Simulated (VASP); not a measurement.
# NaTeO3 (Pm-3m) in VASP: notebook

NaTeO3 is run at these levels: PBEsol; tasks: single point.

Everything below comes from runs of VASP 6.6.1. Logs are shortened: lines on timing, memory, paths and dates and some standing lists are left out, and cuts for length are marked.

**1. The cell of the first run**

It takes space group Pm-3m (No. 221, cubic). Conventional cell: a = 4.022 Å, b = 4.022 Å, c = 4.022 Å, α = 90.00°, β = 90.00°, γ = 90.00°. Na (site symmetry m-3m) has 12 O at 2.84 Å and 8 Te at 3.48 Å within 3.7 Å. Within 2.7 Å of Te (site symmetry m-3m) lie 6 O at 2.01 Å. O (site symmetry 4/mmm) has 2 Te at 2.01 Å within 2.7 Å.

**2. Single point, PBEsol**

Input file INCAR:

```
SYSTEM = NaTeO3
ALGO = Normal
EDIFF = 1E-6
ENCUT = 520
GGA = PS
ISIF = 2
ISMEAR = -1
LASPH = .TRUE.
LCHARG = .FALSE.
LREAL = .FALSE.
LWAVE = .FALSE.
NBANDS = 24
NELM = 100
PREC = Accurate
SIGMA = 0.05
```

Input file KPOINTS:

```
k-points
0
G
  6 6 6
  0 0 0
```

Input file POSCAR:

```
NaTeO3
1.0
    4.0219445389      0.0000000000      0.0000000000
    0.0000000000      4.0219445389      0.0000000000
    0.0000000000      0.0000000000      4.0219445389
Na Te O
1 1 3
Direct
    0.0000000000      0.0000000000      0.0000000000
    0.5000000000      0.5000000000      0.5000000000
    0.5000000000      0.5000000000      0.0000000000
    0.0000000000      0.5000000000      0.5000000000
    0.5000000000      0.0000000000      0.5000000000
```

Potentials or basis: VASP PAW PBE potentials, release 64 (Na_pv, Te, O).

The run is started by

```
$ cat potpaw_PBE.64/Na_pv/POTCAR potpaw_PBE.64/Te/POTCAR potpaw_PBE.64/O/POTCAR > POTCAR
$ mpirun -np 1 vasp_std > vasp.out
```

OUTCAR:

```text
SYSTEM = NaTeO3
   EDIFF = 1E-6
   ENCUT = 520
   GGA = PS
   ISIF = 2
   ISMEAR = -1
   LASPH = .TRUE.
   LREAL = .FALSE.
   NELM = 100
   PREC = Accurate

 ion  position               nearest neighbor table
   1  0.000  0.000  0.000-
   2  0.500  0.500  0.500-   3 2.01   4 2.01   5 2.01   3 2.01   5 2.01   4 2.01
   3  0.500  0.500  0.000-   2 2.01   2 2.01
   4  0.000  0.500  0.500-   2 2.01   2 2.01
   5  0.500  0.000  0.500-   2 2.01   2 2.01

  LATTYP: Found a simple cubic cell.
 ALAT       =     4.0219445389

  Lattice vectors:

 A1 = (   4.0219445389,   0.0000000000,   0.0000000000)
 A2 = (   0.0000000000,   4.0219445389,   0.0000000000)
 A3 = (   0.0000000000,   0.0000000000,   4.0219445389)

Analysis of symmetry for initial positions (statically):
=====================================================================
 Subroutine PRICEL returns:
 Original cell was already a primitive cell.

 Routine SETGRP: Setting up the symmetry group for a
 simple cubic supercell.

 Subroutine GETGRP returns: Found 48 space group operations
 (whereof 48 operations were pure point group operations)
 out of a pool of 48 trial point group operations.

The static configuration has the point symmetry O_h .

Analysis of symmetry for dynamics (positions and initial velocities):
=====================================================================
 Subroutine PRICEL returns:
 Original cell was already a primitive cell.

 Routine SETGRP: Setting up the symmetry group for a
 simple cubic supercell.

 Subroutine GETGRP returns: Found 48 space group operations
 (whereof 48 operations were pure point group operations)
 out of a pool of 48 trial point group operations.

The dynamic configuration has the point symmetry O_h .

 Subroutine INISYM returns: Found 48 space group operations
 (whereof 48 operations are pure point group operations),
 and found     1 'primitive' translations

----------------------------------------------------------------------------------------

                                     Primitive cell

  volume of cell :      65.0591

  direct lattice vectors                    reciprocal lattice vectors
     4.021944539  0.000000000  0.000000000     0.248635950  0.000000000  0.000000000
     0.000000000  4.021944539  0.000000000     0.000000000  0.248635950  0.000000000
     0.000000000  0.000000000  4.021944539     0.000000000  0.000000000  0.248635950

  length of vectors
     4.021944539  4.021944539  4.021944539     0.248635950  0.248635950  0.248635950

  position of ions in fractional coordinates (direct lattice)
     0.000000000  0.000000000  0.000000000
     0.500000000  0.500000000  0.500000000
     0.500000000  0.500000000  0.000000000
     0.000000000  0.500000000  0.500000000
     0.500000000  0.000000000  0.500000000

  ion indices of the primitive-cell ions
   primitive index   ion index
                 1           1
                 2           2
                 3           3
                 4           4
                 5           5

----------------------------------------------------------------------------------------

 KPOINTS: k-points

Automatic generation of k-mesh.
 Grid dimensions read from file:
 generate k-points for:    6    6    6

 Generating k-lattice:

  Cartesian coordinates                     Fractional coordinates (reciprocal lattice)
     0.041439325  0.000000000  0.000000000     0.166666667  0.000000000  0.000000000
     0.000000000  0.041439325  0.000000000     0.000000000  0.166666667  0.000000000
     0.000000000  0.000000000  0.041439325     0.000000000  0.000000000  0.166666667

  Length of vectors
     0.041439325  0.041439325  0.041439325

  Shift w.r.t. Gamma in fractional coordinates (k-lattice)
     0.000000000  0.000000000  0.000000000

 Subroutine IBZKPT returns following result:
 ===========================================

 Found     20 irreducible k-points:

 Following reciprocal coordinates:
            Coordinates               Weight
  0.000000  0.000000  0.000000      1.000000
  0.166667  0.000000  0.000000      6.000000
  0.333333  0.000000  0.000000      6.000000
  0.500000  0.000000  0.000000      3.000000
  0.166667  0.166667  0.000000     12.000000
  0.333333  0.166667  0.000000     24.000000
[... 12 lines left out ...]
  0.500000  0.500000  0.333333      6.000000
  0.500000  0.500000  0.500000      1.000000
   k-points           NKPTS =     20   k-points in BZ     NKDIM =     20   number of bands    NBANDS=     24
   number of dos      NEDOS =    301   number of ions     NIONS =      5
   total plane-waves  NPLWV =  27000
   dimension x,y,z NGX =    30 NGY =   30 NGZ =   30
   dimension x,y,z NGXF=    60 NGYF=   60 NGZF=   60
   ions per type =               1   1   3
   NGX,Y,Z   is equivalent  to a cutoff of  12.40, 12.40, 12.40 a.u.
   NGXF,Y,Z  is equivalent  to a cutoff of  24.80, 24.80, 24.80 a.u.
 SYSTEM =  NaTeO3
   PREC   = accura    normal or accurate (medium, high low for compatibility)
   ISTART =      0    job   : 0-new  1-cont  2-samecut
   ICHARG =      2    charge: 1-file 2-atom 10-const
   ISPIN  =      1    spin polarized calculation?
   LNONCOLLINEAR =      F non collinear calculations
   LSORBIT =      F    spin-orbit coupling
   LASPH  =      T    aspherical Exc in radial PAW
   ENCUT  =  520.0 eV  38.22 Ry    6.18 a.u.   7.48  7.48  7.48*2*pi/ulx,y,z
   NELM   =    100;   NELMIN=  2; NELMDL= -5     # of ELM steps
   EDIFF  = 0.1E-05   stopping-criterion for ELM
   LREAL  =      F    real-space projection
   EDIFFG = 0.1E-04   stopping-criterion for IOM
   NSW    =      0    number of steps for IOM
   IBRION =     -1    ionic relax: 0-MD 1-quasi-New 2-CG
   NFREE  =      0    steps in history (QN), initial steepest desc. (CG)
   ISIF   =      2    stress and relaxation
   ISYM   =      2    0-nonsym 1-usesym 2-fastsym
   POTIM  = 0.5000    time-step for ionic-motion
   TEBEG  =    0.0;   TEEND  =   0.0 temperature during run
   PSTRESS=    0.0 pullay stress
   NELECT =      31.0000    total number of electrons
   NUPDOWN=      -1.0000    fix difference up-down
   EMIN   =  10.00;   EMAX   =-10.00  energy-range for DOS
   EFERMI =   0.00;   METHOD = LEGACY
   ISMEAR =    -1;   SIGMA  =   0.05  broadening in eV -4-tet -1-fermi 0-gaus
   EFERMI_NEDOS =   21; number of points for ismear=-14 and -15
   IALGO  =     38    algorithm
   IMIX   =      4    mixing-type and parameters
     AMIX     =   0.40;   BMIX     =  1.00
     AMIX_MAG =   1.60;   BMIX_MAG =  1.00
  volume/ion in A,a.u.               =      13.01        87.81
  Fermi-wavevector in a.u.,A,eV,Ry     =   1.278672  2.416341 22.245571  1.635003
  Thomas-Fermi vector in A             =   2.411202
   LORBIT       =      0    0 simple, 1 ext, 2 COOP (PROOUT), +10 PAW based schemes
   GGA     = PS    functional components
   LHFCALC =     F    Hartree Fock is set to
   AEXX    =    0.0000 exact exchange contribution
   IVDW    =     0    specifies the selected vdW correction
   LEPSILON=     F    determine dielectric tensor
   LRPA    =     F    only Hartree local field effects (RPA)
 non-spin polarized calculation
  energy-cutoff  :      520.00
  volume of cell :       65.06
 maximum number of plane-waves:      1775
 NGX is ok and might be reduce to    30
   NGX = 15   NGY = 15   NGZ = 15

 number of electron      30.9999957 magnetization

 Free energy of the ion-electron system (eV)
  ---------------------------------------------------
  ext. energy  EPLUGINS =         0.00000000
  ---------------------------------------------------
  free energy    TOTEN  =       -26.72258445 eV

  energy without entropy =      -26.71095331  energy(sigma->0) =      -26.71676888

 E-fermi :   5.2766     XC(G=0): -10.2555

 val. band max:        5.2476934774   @ k =   0.3333   0.3333   0.1667
 cond. band min:       5.4756437317   @ k =   0.5000   0.1667   0.0000
 fundamental gap:      0.2279502543
 Fermi energy:         5.2766035136

 k-point     1 :       0.0000    0.0000    0.0000
  band No.  band energies     occupation
      1     -17.9931      2.00000
      2     -17.9931      2.00000
      3     -17.9931      2.00000
      4     -15.9044      2.00000
      5     -12.5574      2.00000
      6     -12.5574      2.00000
[... 16 lines left out ...]
     23      14.5841      0.00000
     24      14.5841      0.00000

 k-point     2 :       0.1667    0.0000    0.0000
  band No.  band energies     occupation
      1     -18.0007      2.00000
      2     -17.9927      2.00000
      3     -17.9927      2.00000
      4     -15.7681      2.00000
      5     -12.7975      2.00000
      6     -12.5526      2.00000
[... 16 lines left out ...]
     23      14.8633      0.00000
     24      15.0593      0.00000

 k-point     3 :       0.3333    0.0000    0.0000
  band No.  band energies     occupation
      1     -18.0149      2.00000
      2     -17.9919      2.00000
      3     -17.9919      2.00000
      4     -15.4153      2.00000
      5     -13.3537      2.00000
      6     -12.5427      2.00000
[... 16 lines left out ...]
     23      15.2771      0.00000
     24      15.2771      0.00000
[... 406 lines left out ...]
 k-point    19 :       0.5000    0.5000    0.3333
  band No.  band energies     occupation
      1     -18.0026      2.00000
      2     -18.0026      2.00000
      3     -17.9982      2.00000
      4     -13.8238      2.00000
      5     -13.6481      2.00000
      6     -13.6481      2.00000
[... 16 lines left out ...]
     23      15.2108      0.00000
     24      18.4081      0.00000

 k-point    20 :       0.5000    0.5000    0.5000
  band No.  band energies     occupation
      1     -18.0009      2.00000
      2     -18.0009      2.00000
      3     -18.0009      2.00000
      4     -13.6428      2.00000
      5     -13.6428      2.00000
      6     -13.6428      2.00000
[... 16 lines left out ...]
     23      15.2295      0.00000
     24      18.8074      0.00000

------------------------ aborting loop because EDIFF is reached ----------------------------------------

  FORCE on cell =-STRESS in cart. coord.  units (eV):
  Direction    XX          YY          ZZ          XY          YZ          ZX
  --------------------------------------------------------------------------------------
  -------------------------------------------------------------------------------------
  Total        0.5305030      0.5305030      0.5305030      0.0000000      0.0000000      0.0000000
  in kB       13.0644223     13.0644223     13.0644223      0.0000000      0.0000000      0.0000000
  external PRESSURE =      13.0644223 kB  Pullay stress =       0.0000000 kB

 VOLUME and BASIS-vectors are now :
 -----------------------------------------------------------------------------
  energy-cutoff  :      520.00
  volume of cell :       65.06
      direct lattice vectors                 reciprocal lattice vectors
     4.021944539  0.000000000  0.000000000     0.248635950  0.000000000  0.000000000
     0.000000000  4.021944539  0.000000000     0.000000000  0.248635950  0.000000000
     0.000000000  0.000000000  4.021944539     0.000000000  0.000000000  0.248635950

 POSITION                                       TOTAL-FORCE (eV/Angst)
 -----------------------------------------------------------------------------------
      0.00000      0.00000      0.00000         0.000000      0.000000      0.000000
      2.01097      2.01097      2.01097         0.000000      0.000000      0.000000
      2.01097      2.01097      0.00000         0.000000      0.000000      0.000000
      0.00000      2.01097      2.01097         0.000000      0.000000      0.000000
      2.01097      0.00000      2.01097         0.000000      0.000000      0.000000
 -----------------------------------------------------------------------------------
    total drift:                                0.000000      0.000000     -0.000000

  FREE ENERGIE OF THE ION-ELECTRON SYSTEM (eV)
  ---------------------------------------------------
  free  energy   TOTEN  =       -26.7225844512 eV

  energy  without entropy=      -26.7109533126  energy(sigma->0) =      -26.71676888
```

Wall time 44 s (1 thread of AMD EPYC 7R43 (Zen 3), shared host); peak memory 0.14 GiB.

What came out:

```
Free energy            : -26.7226 eV
Pressure               : 1.3 GPa
Band gap on the k mesh : zero (an odd number of electrons rules out a gap without spin polarisation)
```

Caveat: the PAW data sets were made with another functional, which shifts forces and pressure a little; spin-orbit coupling is left out, which moves the levels of the heavy elements; an odd number of electrons without spin polarisation forces a metal; a magnetic or distorted state may lie lower.

**3. Single point, PBEsol**

This run uses another cell than the first one, of 13.14 Å³/atom.

Input file INCAR:

```
ALGO = Normal
EDIFF = 1E-6
ENCUT = 520
GGA = PS
ISIF = 2
ISMEAR = -1
LASPH = T
LCHARG = F
LREAL = F
LWAVE = F
NBANDS = 24
NELM = 60
PREC = Accurate
SIGMA = 0.05
```

Input file KPOINTS:

```
k-points
0
Gamma
  6 6 6
```

Changes to POSCAR since step 2:

```diff
@@ -2,5 +2,5 @@
 1.0
-    4.0219445389      0.0000000000      0.0000000000
-    0.0000000000      4.0219445389      0.0000000000
-    0.0000000000      0.0000000000      4.0219445389
+    4.0354410982      0.0000000000      0.0000000000
+    0.0000000000      4.0354410982      0.0000000000
+    0.0000000000      0.0000000000      4.0354410982
 Na Te O
```

Potentials or basis: VASP PAW PBE potentials, release 64 (Na_pv, Te, O).

The run is started by

```
$ cat potpaw_PBE.64/Na_pv/POTCAR potpaw_PBE.64/Te/POTCAR potpaw_PBE.64/O/POTCAR > POTCAR
$ mpirun -np 1 vasp_std > vasp.out
```

Run time: 47 s. Hardware: 1 thread of AMD EPYC 7R43 (Zen 3), shared host; peak memory 0.15 GiB.

It converged, with:

```
Free energy            : -26.7256 eV
Pressure               : -0.2 GPa
Band gap on the k mesh : zero (an odd number of electrons rules out a gap without spin polarisation)
```

Levels at points of the mesh, in eV from the Fermi level:
```csv
k point,band 12,band 13,band 14,band 15,band 16,band 17,band 18,band 19
"(0.00, 0.00, 0.00)",-2.81,-2.81,-2.61,-2.61,-2.61,3.36,9.04,9.04
"(0.50, 0.00, 0.00)",-3.17,-2.93,-2.71,-2.71,-0.05,4.90,6.27,6.73
"(0.50, 0.50, 0.00)",-3.79,-3.14,-3.14,-1.56,2.30,3.64,3.64,6.96
"(0.50, 0.50, 0.50)",-4.01,-1.55,-1.55,-1.55,2.22,2.22,2.22,4.44
```

Caveat: the PAW data sets were made with another functional, which shifts forces and pressure a little; spin-orbit coupling is left out, which moves the levels of the heavy elements; an odd number of electrons without spin polarisation forces a metal; a magnetic or distorted state may lie lower.
